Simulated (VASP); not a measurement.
Computed with PBE GGA, VASP's PBE PAW potentials (set 64) (plane waves; VASP 6.6.1).

Input for VASP

KPOINTS:
```
Regular mesh
0
G
  3 2 3
0.5 0.5 0.5
```

### INCAR
```
SYSTEM = DyScO3
PREC = Accurate
ENCUT = 320
EDIFF = 1E-6
NELM = 100
ALGO = Normal
LREAL = Auto
LASPH = .TRUE.
ISMEAR = -1
SIGMA = 0.01
GGA = PE
LMAXMIX = 6
LWAVE = .FALSE.
LCHARG = .FALSE.
ISIF = 2
ISPIN = 2
LORBIT = 11
```

POSCAR:
```
DyScO3
1
    5.8053180000     0.0000000000     0.0000000000
    0.0000000000     8.0681320000     0.0000000000
    0.0000000000     0.0000000000     5.5082070000
Dy Sc O
4 4 12
Direct
  0.0621500000   0.7500000000   0.9798800000
  0.9378500000   0.2500000000   0.0201200000
  0.4378500000   0.2500000000   0.4798800000
  0.5621500000   0.7500000000   0.5201200000
  0.5000000000   0.5000000000   0.0000000000
  0.0000000000   0.5000000000   0.5000000000
  0.0000000000   0.0000000000   0.5000000000
  0.5000000000   0.0000000000   0.0000000000
  0.3063600000   0.5683900000   0.6910500000
  0.6936400000   0.4316100000   0.3089500000
  0.1936400000   0.4316100000   0.1910500000
  0.8063600000   0.5683900000   0.8089500000
  0.8063600000   0.9316100000   0.8089500000
  0.1936400000   0.0683900000   0.1910500000
  0.6936400000   0.0683900000   0.3089500000
  0.3063600000   0.9316100000   0.6910500000
  0.5573700000   0.2500000000   0.8693000000
  0.4426300000   0.7500000000   0.1307000000
  0.9426300000   0.7500000000   0.3693000000
  0.0573700000   0.2500000000   0.6307000000
```

POTCAR, in this order: Dy Sc_sv O (PBE.64 set). Program: vasp_std. The INCAR's line for the spin-polarised start is left out here.

Output of the run:

### OSZICAR
```
...
DAV:  12    -0.185876536887E+03    0.36117E+01   -0.24284E+01  3520   0.352E+01    0.179E+02
DAV:  13    -0.188012797812E+03   -0.21363E+01   -0.12068E+01  3624   0.270E+01    0.683E+01
DAV:  14    -0.186691260311E+03    0.13215E+01   -0.43559E+00  3864   0.276E+01    0.580E+01
DAV:  15    -0.187269138368E+03   -0.57788E+00   -0.38786E+00  3640   0.382E+01    0.623E+01
DAV:  16    -0.186332853231E+03    0.93629E+00   -0.30668E+00  3680   0.274E+01    0.782E+01
DAV:  17    -0.186040453683E+03    0.29240E+00   -0.14838E+00  3616   0.183E+01    0.882E+01
DAV:  18    -0.185955200275E+03    0.85253E-01   -0.10475E+00  3752   0.134E+01    0.931E+01
DAV:  19    -0.186180848138E+03   -0.22565E+00   -0.17088E+00  3976   0.657E+00    0.886E+01
DAV:  20    -0.186301504216E+03   -0.12066E+00   -0.14265E+00  3832   0.395E+00    0.551E+01
DAV:  21    -0.186045519868E+03    0.25598E+00   -0.71013E-02  3464   0.612E+00    0.511E+01
DAV:  22    -0.185893442610E+03    0.15208E+00   -0.54956E-02  3832   0.396E+00    0.478E+01
DAV:  23    -0.185889151107E+03    0.42915E-02   -0.10902E-01  3224   0.121E+01    0.352E+01
DAV:  24    -0.186873326547E+03   -0.98418E+00   -0.35670E-01  2952   0.195E+01    0.346E+01
DAV:  25    -0.187035740396E+03   -0.16241E+00   -0.32585E-01  3448   0.827E+00    0.342E+01
DAV:  26    -0.186789353716E+03    0.24639E+00   -0.32029E-01  3472   0.672E+00    0.360E+01
DAV:  27    -0.186338206687E+03    0.45115E+00   -0.38171E-01  3464   0.896E+00    0.404E+01
DAV:  28    -0.186070440565E+03    0.26777E+00   -0.33876E-01  3696   0.924E+00    0.451E+01
DAV:  29    -0.186140764178E+03   -0.70324E-01   -0.59470E-01  3744   0.277E+00    0.464E+01
DAV:  30    -0.186001972475E+03    0.13879E+00   -0.85387E-02  3656   0.292E+00    0.457E+01
DAV:  31    -0.186017591143E+03   -0.15619E-01   -0.34278E-02  3800   0.156E+00    0.475E+01
DAV:  32    -0.186065901387E+03   -0.48310E-01   -0.17181E-02  3736   0.219E+00    0.467E+01
DAV:  33    -0.186080579569E+03   -0.14678E-01   -0.95155E-03  3824   0.826E-01    0.455E+01
DAV:  34    -0.186086290075E+03   -0.57105E-02   -0.60111E-03  3632   0.944E-01    0.446E+01
DAV:  35    -0.186091273946E+03   -0.49839E-02   -0.23052E-03  3792   0.389E-01    0.453E+01
DAV:  36    -0.186282839448E+03   -0.19157E+00   -0.39385E-02  3200   0.661E+00    0.421E+01
DAV:  37    -0.186525874032E+03   -0.24303E+00   -0.20534E-01  3480   0.803E+00    0.344E+01
DAV:  38    -0.186370452059E+03    0.15542E+00   -0.17188E-01  3512   0.565E+00    0.356E+01
DAV:  39    -0.186236438499E+03    0.13401E+00   -0.26666E-02  3680   0.300E+00    0.370E+01
DAV:  40    -0.186279332008E+03   -0.42894E-01   -0.28413E-02  3528   0.262E+00    0.355E+01
DAV:  41    -0.186283285640E+03   -0.39536E-02   -0.11449E-02  3504   0.263E+00    0.349E+01
DAV:  42    -0.186223742048E+03    0.59544E-01   -0.41458E-02  3088   0.640E+00    0.324E+01
DAV:  43    -0.186202794784E+03    0.20947E-01   -0.40896E-02  3480   0.543E+00    0.303E+01
DAV:  44    -0.186066776611E+03    0.13602E+00   -0.42712E-02  3560   0.408E+00    0.311E+01
DAV:  45    -0.186306985238E+03   -0.24021E+00   -0.44947E-02  3392   0.679E+00    0.312E+01
DAV:  46    -0.186577079613E+03   -0.27009E+00   -0.37761E-02  3272   0.763E+00    0.314E+01
DAV:  47    -0.186613059926E+03   -0.35980E-01   -0.48690E-02  3624   0.256E+00    0.325E+01
DAV:  48    -0.186907557767E+03   -0.29450E+00   -0.43961E-02  3392   0.609E+00    0.308E+01
DAV:  49    -0.187092862700E+03   -0.18530E+00   -0.46500E-02  3584   0.322E+00    0.321E+01
DAV:  50    -0.187064965690E+03    0.27897E-01   -0.32141E-02  3680   0.259E+00    0.352E+01
DAV:  51    -0.185746682858E+03    0.13183E+01   -0.14008E+00  3048   0.388E+01    0.382E+01
DAV:  52    -0.186961647430E+03   -0.12150E+01   -0.60733E-01  3640   0.108E+01    0.390E+01
DAV:  53    -0.186990482469E+03   -0.28835E-01   -0.18845E-01  3464   0.695E+00    0.364E+01
DAV:  54    -0.186999985362E+03   -0.95029E-02   -0.15653E-01  3680   0.172E+00    0.357E+01
DAV:  55    -0.186994626635E+03    0.53587E-02   -0.37315E-02  3904   0.934E-01    0.362E+01
DAV:  56    -0.186960370990E+03    0.34256E-01   -0.16131E-01  3032   0.202E+01    0.343E+01
DAV:  57    -0.187976710663E+03   -0.10163E+01   -0.20998E-01  3552   0.127E+01    0.376E+01
DAV:  58    -0.187832887927E+03    0.14382E+00   -0.98455E-02  3808   0.520E+00    0.363E+01
DAV:  59    -0.187855070389E+03   -0.22182E-01   -0.57615E-02  3744   0.130E+00    0.350E+01
DAV:  60    -0.187666944819E+03    0.18813E+00   -0.11265E-02  3448   0.266E+00    0.353E+01
DAV:  61    -0.187931565573E+03   -0.26462E+00   -0.33018E-02  2944   0.963E+00    0.334E+01
DAV:  62    -0.188056797021E+03   -0.12523E+00   -0.73064E-02  3114   0.130E+01    0.313E+01
DAV:  63    -0.187162862325E+03    0.89393E+00   -0.20422E-01  3248   0.156E+01    0.303E+01
DAV:  64    -0.186956510849E+03    0.20635E+00   -0.23277E-01  3632   0.766E+00    0.303E+01
DAV:  65    -0.187013294158E+03   -0.56783E-01   -0.20056E-01  3744   0.193E+00    0.309E+01
DAV:  66    -0.187424556474E+03   -0.41126E+00   -0.33102E-01  3106   0.195E+01    0.321E+01
DAV:  67    -0.187504690234E+03   -0.80134E-01   -0.12431E-01  3092   0.133E+00    0.323E+01
DAV:  68    -0.187640456948E+03   -0.13577E+00   -0.85229E-03  3512   0.225E+00    0.324E+01
DAV:  69    -0.187663050505E+03   -0.22594E-01   -0.80046E-03  3504   0.166E+00    0.322E+01
DAV:  70    -0.187547932146E+03    0.11512E+00   -0.19432E-02  3320   0.268E+00    0.318E+01
DAV:  71    -0.186014083946E+03    0.15338E+01   -0.47349E+00  3297   0.477E+01    0.552E+01
DAV:  72    -0.186834729092E+03   -0.82065E+00   -0.22471E+00  3520   0.162E+01    0.515E+01
DAV:  73    -0.187472477619E+03   -0.63775E+00   -0.38046E-01  3504   0.171E+01    0.439E+01
DAV:  74    -0.187469886234E+03    0.25914E-02   -0.21664E-01  3544   0.844E+00    0.434E+01
DAV:  75    -0.187486499393E+03   -0.16613E-01   -0.33397E-01  3856   0.221E+00    0.438E+01
DAV:  76    -0.186282695459E+03    0.12038E+01   -0.17555E-01  3088   0.226E+01    0.453E+01
DAV:  77    -0.186440647728E+03   -0.15795E+00   -0.13657E-01  3504   0.460E+00    0.401E+01
DAV:  78    -0.185966969194E+03    0.47368E+00   -0.15858E-01  3240   0.123E+01    0.299E+01
DAV:  79    -0.185477375066E+03    0.48959E+00   -0.41816E-01  3272   0.145E+01    0.269E+01
DAV:  80    -0.185645294970E+03   -0.16792E+00   -0.31321E-01  3552   0.106E+01    0.265E+01
DAV:  81    -0.185761205890E+03   -0.11591E+00   -0.21371E-01  3296   0.195E+01    0.240E+01
DAV:  82    -0.185974915453E+03   -0.21371E+00   -0.19092E-01  3616   0.102E+01    0.209E+01
DAV:  83    -0.185953591818E+03    0.21324E-01   -0.11028E-01  3496   0.108E+01    0.189E+01
DAV:  84    -0.186043231000E+03   -0.89639E-01   -0.93944E-02  3776   0.640E+00    0.177E+01
DAV:  85    -0.186052742403E+03   -0.95114E-02   -0.15379E-01  3768   0.139E+00    0.182E+01
DAV:  86    -0.185786751686E+03    0.26599E+00   -0.68150E-02  3040   0.130E+01    0.181E+01
DAV:  87    -0.185759757297E+03    0.26994E-01   -0.62341E-02  3288   0.730E+00    0.216E+01
DAV:  88    -0.185740671346E+03    0.19086E-01   -0.49024E-02  3424   0.324E+00    0.235E+01
DAV:  89    -0.185739187935E+03    0.14834E-02   -0.46452E-02  3832   0.749E-01    0.254E+01
DAV:  90    -0.185725072818E+03    0.14115E-01   -0.32650E-03  3728   0.838E-01    0.252E+01
DAV:  91    -0.185805473218E+03   -0.80400E-01   -0.28650E-02  2880   0.921E+00    0.275E+01
DAV:  92    -0.185799600143E+03    0.58731E-02   -0.22928E-02  3360   0.542E+00    0.276E+01
DAV:  93    -0.185820360231E+03   -0.20760E-01   -0.12394E-02  3280   0.529E+00    0.278E+01
DAV:  94    -0.185849897940E+03   -0.29538E-01   -0.21678E-02  3672   0.223E+00    0.276E+01
DAV:  95    -0.185866807151E+03   -0.16909E-01   -0.21710E-02  3480   0.747E-01    0.267E+01
DAV:  96    -0.185690768818E+03    0.17604E+00   -0.28542E-01  3052   0.266E+01    0.370E+01
DAV:  97    -0.185919636604E+03   -0.22887E+00   -0.27654E-01  3630   0.669E+00    0.423E+01
DAV:  98    -0.185740323558E+03    0.17931E+00   -0.65913E-02  3576   0.750E+00    0.518E+01
DAV:  99    -0.185688446489E+03    0.51877E-01   -0.15515E-01  3776   0.364E+00    0.561E+01
DAV: 100    -0.185657715388E+03    0.30731E-01   -0.45675E-02  3736   0.494E+00
   1 F= -.18565772E+03 E0= -.18565772E+03  d E =-.474915E-06  mag=    20.0066
```

**OUTCAR**
```
------------------------ aborting loop EDIFF was not reached (unconverged)  ----------------------------
  FORCE on cell =-STRESS in cart. coord.  units (eV):
  Direction    XX          YY          ZZ          XY          YZ          ZX
  --------------------------------------------------------------------------------------
  Total      -37.8757971    -34.2881001    -61.2451399      0.0000000      0.0000000     -0.0000000
  in kB     -235.2139647   -212.9338675   -380.3408316      0.0000000      0.0000000     -0.0000000
  external PRESSURE =    -276.1628879 kB  Pullay stress =       0.0000000 kB
  volume of cell :      257.99
      direct lattice vectors                 reciprocal lattice vectors
     5.805318000  0.000000000  0.000000000     0.172255852  0.000000000  0.000000000
     0.000000000  8.068132000  0.000000000     0.000000000  0.123944427  0.000000000
     0.000000000  0.000000000  5.508207000     0.000000000  0.000000000  0.181547280
 POSITION                                       TOTAL-FORCE (eV/Angst)
 -----------------------------------------------------------------------------------
      0.36080      6.05110      5.39738        -0.078269     -0.000000     -0.004806
      5.44452      2.01703      0.11083         0.078269     -0.000000      0.004806
      2.54186      2.01703      2.64328         0.078269     -0.000000     -0.004806
      3.26346      6.05110      2.86493        -0.078269      0.000000      0.004806
      2.90266      4.03407      0.00000         0.000000     -0.000000     -0.000000
      0.00000      4.03407      2.75410         0.000000     -0.000000     -0.000000
      0.00000      0.00000      2.75410         0.000000     -0.000000     -0.000000
      2.90266      0.00000      0.00000         0.000000     -0.000000     -0.000000
      1.77852      4.58585      3.80645         0.090235      0.089358     -0.039738
      4.02680      3.48229      1.70176        -0.090235     -0.089358      0.039738
      1.12414      3.48229      1.05234        -0.090235     -0.089358     -0.039738
      4.68118      4.58585      4.45586         0.090235      0.089358      0.039738
      4.68118      7.51635      4.45586         0.090235     -0.089358      0.039738
      1.12414      0.55178      1.05234        -0.090235      0.089358     -0.039738
      4.02680      0.55178      1.70176        -0.090235      0.089358      0.039738
      1.77852      7.51635      3.80645         0.090235     -0.089358     -0.039738
      3.23571      2.01703      4.78828         0.071935     -0.000000     -0.053116
      2.56961      6.05110      0.71992        -0.071935      0.000000      0.053116
      5.47227      6.05110      2.03418        -0.071935     -0.000000     -0.053116
      0.33305      2.01703      3.47403         0.071935      0.000000      0.053116
 -----------------------------------------------------------------------------------
    total drift:                                0.000000      0.000000     -0.000000
  FREE ENERGIE OF THE ION-ELECTRON SYSTEM (eV)
  ---------------------------------------------------
  free  energy   TOTEN  =      -185.6577153882 eV

  energy  without entropy=     -185.6577149133  energy(sigma->0) =     -185.65771515

 total charge

# of ion       s       p       d       f       tot
--------------------------------------------------
    1        2.083   5.851   0.525   9.224  17.684
    2        2.083   5.851   0.525   9.224  17.684
    3        2.083   5.851   0.525   9.224  17.684
    4        2.083   5.851   0.525   9.224  17.684
    5        2.210   6.253   1.020   0.000   9.483
    6        2.210   6.253   1.020   0.000   9.483
    7        2.210   6.253   1.020   0.000   9.483
    8        2.210   6.253   1.020   0.000   9.483
    9        1.636   3.476   0.000   0.000   5.112
   10        1.636   3.476   0.000   0.000   5.112
   11        1.636   3.476   0.000   0.000   5.112
   12        1.636   3.476   0.000   0.000   5.112
   13        1.636   3.476   0.000   0.000   5.112
   14        1.636   3.476   0.000   0.000   5.112
   15        1.636   3.476   0.000   0.000   5.112
   16        1.636   3.476   0.000   0.000   5.112
   17        1.638   3.509   0.000   0.000   5.147
   18        1.638   3.509   0.000   0.000   5.147
   19        1.638   3.509   0.000   0.000   5.147
   20        1.638   3.509   0.000   0.000   5.147
--------------------------------------------------
tot         36.814  90.262   6.177  36.897 170.151

 magnetization (x)

# of ion       s       p       d       f       tot
--------------------------------------------------
    1        0.005  -0.052   0.036   4.786   4.774
    2        0.005  -0.052   0.036   4.786   4.774
    3        0.005  -0.052   0.036   4.786   4.774
    4        0.005  -0.052   0.036   4.786   4.774
    5        0.001   0.002   0.008   0.000   0.011
    6        0.001   0.002   0.008   0.000   0.011
    7        0.001   0.002   0.008   0.000   0.011
    8        0.001   0.002   0.008   0.000   0.011
    9       -0.001   0.030   0.000   0.000   0.029
   10       -0.001   0.030   0.000   0.000   0.029
   11       -0.001   0.030   0.000   0.000   0.029
   12       -0.001   0.030   0.000   0.000   0.029
   13       -0.001   0.030   0.000   0.000   0.029
   14       -0.001   0.030   0.000   0.000   0.029
   15       -0.001   0.030   0.000   0.000   0.029
   16       -0.001   0.030   0.000   0.000   0.029
   17       -0.001   0.028   0.000   0.000   0.027
   18       -0.001   0.028   0.000   0.000   0.027
   19       -0.001   0.028   0.000   0.000   0.027
   20       -0.001   0.028   0.000   0.000   0.027
--------------------------------------------------
tot          0.014   0.146   0.174  19.142  19.476
```
(Selected blocks of OUTCAR.)

File stdout:
```
...
DAV:  81    -0.185761205890E+03   -0.11591E+00   -0.21371E-01  3296   0.195E+01    0.240E+01
DAV:  82    -0.185974915453E+03   -0.21371E+00   -0.19092E-01  3616   0.102E+01    0.209E+01
DAV:  83    -0.185953591818E+03    0.21324E-01   -0.11028E-01  3496   0.108E+01    0.189E+01
DAV:  84    -0.186043231000E+03   -0.89639E-01   -0.93944E-02  3776   0.640E+00    0.177E+01
DAV:  85    -0.186052742403E+03   -0.95114E-02   -0.15379E-01  3768   0.139E+00    0.182E+01
DAV:  86    -0.185786751686E+03    0.26599E+00   -0.68150E-02  3040   0.130E+01    0.181E+01
DAV:  87    -0.185759757297E+03    0.26994E-01   -0.62341E-02  3288   0.730E+00    0.216E+01
DAV:  88    -0.185740671346E+03    0.19086E-01   -0.49024E-02  3424   0.324E+00    0.235E+01
DAV:  89    -0.185739187935E+03    0.14834E-02   -0.46452E-02  3832   0.749E-01    0.254E+01
DAV:  90    -0.185725072818E+03    0.14115E-01   -0.32650E-03  3728   0.838E-01    0.252E+01
DAV:  91    -0.185805473218E+03   -0.80400E-01   -0.28650E-02  2880   0.921E+00    0.275E+01
DAV:  92    -0.185799600143E+03    0.58731E-02   -0.22928E-02  3360   0.542E+00    0.276E+01
DAV:  93    -0.185820360231E+03   -0.20760E-01   -0.12394E-02  3280   0.529E+00    0.278E+01
DAV:  94    -0.185849897940E+03   -0.29538E-01   -0.21678E-02  3672   0.223E+00    0.276E+01
DAV:  95    -0.185866807151E+03   -0.16909E-01   -0.21710E-02  3480   0.747E-01    0.267E+01
DAV:  96    -0.185690768818E+03    0.17604E+00   -0.28542E-01  3052   0.266E+01    0.370E+01
DAV:  97    -0.185919636604E+03   -0.22887E+00   -0.27654E-01  3630   0.669E+00    0.423E+01
DAV:  98    -0.185740323558E+03    0.17931E+00   -0.65913E-02  3576   0.750E+00    0.518E+01
DAV:  99    -0.185688446489E+03    0.51877E-01   -0.15515E-01  3776   0.364E+00    0.561E+01
DAV: 100    -0.185657715388E+03    0.30731E-01   -0.45675E-02  3736   0.494E+00

 -----------------------------------------------------------------------------
|                                                                             |
|           W    W    AA    RRRRR   N    N  II  N    N   GGGG   !!!           |
|           W    W   A  A   R    R  NN   N  II  NN   N  G    G  !!!           |
|           W    W  A    A  R    R  N N  N  II  N N  N  G       !!!           |
|           W WW W  AAAAAA  RRRRR   N  N N  II  N  N N  G  GGG   !            |
|           WW  WW  A    A  R   R   N   NN  II  N   NN  G    G                |
|           W    W  A    A  R    R  N    N  II  N    N   GGGG   !!!           |
|                                                                             |
|     The electronic self-consistency was not achieved in the given           |
|     number of steps (NELM). The forces and other quantities evaluated       |
|     might not be reliable so examine the results carefully. If you find     |
|     spurious results, we suggest increasing NELM, if you were close to      |
|     convergence or switching to a different ALGO or adjusting the           |
|     density mixing parameters otherwise.                                    |
|                                                                             |
 -----------------------------------------------------------------------------

   1 F= -.18565772E+03 E0= -.18565772E+03  d E =-.474915E-06  mag=    20.0066
```

The run did not converge; its last values are not results.

At this cut-off the stress carries a Pulay error, which pulls relaxed volumes low. The run has a spin-polarised start. Other spin orders were not tried in this run.

The structure comes from a computed database's DyScO3 entry, with the cell scaled, so the stress isn't that of the entry's own cell; how it stands against other phases isn't given here. The cell was not relaxed at this level. The run is one of a series of settings (ENCUT = 320 against the base run), some of them coarse on purpose.
